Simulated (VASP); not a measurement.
Given:

```
CELL_PARAMETERS angstrom
      2.26660     1.30862     7.08014
     -2.26660     1.30862     7.08014
      0.00000    -2.61724     7.08014
ATOMIC_POSITIONS crystal
  Pb 0.00000 0.00000 0.00000
  I  0.24534 0.24534 0.24534
  I  0.75466 0.75466 0.75466
```

Computed with PBEsol GGA, VASP's PBE PAW potentials (set 64) (plane waves; VASP 6.6.1). Run with 400 eV cut-off, Gaussian smearing of 0.050 eV, potentials Pb_d I.

Unless said otherwise, spin-orbit coupling is left out, though it shifts the bands of the heavy elements here.

Problem. Give the energies of bands 8 to 17 at the high-symmetry points, in eV from the valence-band maximum.

Solution. 
```json
[
 {"band": "8", "Γ": "-6.99", "T": "-6.82", "H2": "-7.57", "L": "-7.48", "S0": "-7.57", "F": "-7.52"},
 {"band": "9", "Γ": "-1.22", "T": "-1.98", "H2": "-3.04", "L": "-3.16", "S0": "-2.94", "F": "-3.44"},
 {"band": "10", "Γ": "-1.02", "T": "-1.18", "H2": "-2.76", "L": "-2.32", "S0": "-2.90", "F": "-2.11"},
 {"band": "11", "Γ": "-1.02", "T": "-1.18", "H2": "-2.43", "L": "-1.91", "S0": "-2.42", "F": "-1.92"},
 {"band": "12", "Γ": "-0.93", "T": "-0.76", "H2": "-1.30", "L": "-1.68", "S0": "-1.40", "F": "-1.28"},
 {"band": "13", "Γ": "-0.93", "T": "-0.76", "H2": "-1.21", "L": "-1.16", "S0": "-1.16", "F": "-0.82"},
 {"band": "14", "Γ": "-0.85", "T": "0.00", "H2": "-0.42", "L": "-0.55", "S0": "-0.37", "F": "-0.74"},
 {"band": "15", "Γ": "2.35", "T": "2.14", "H2": "3.26", "L": "3.01", "S0": "3.41", "F": "2.67"},
 {"band": "16", "Γ": "3.18", "T": "3.22", "H2": "3.89", "L": "4.04", "S0": "3.76", "F": "3.62"},
 {"band": "17", "Γ": "3.18", "T": "3.22", "H2": "4.35", "L": "4.26", "S0": "4.37", "F": "4.08"}
]
```

The gap is direct, 2.14 eV, from the valence maximum at T to the conduction minimum at T.

The structure comes from a measured PbI2 entry (R-3m) of the Crystallography Open Database, whose conditions weren't checked. It was relaxed first.
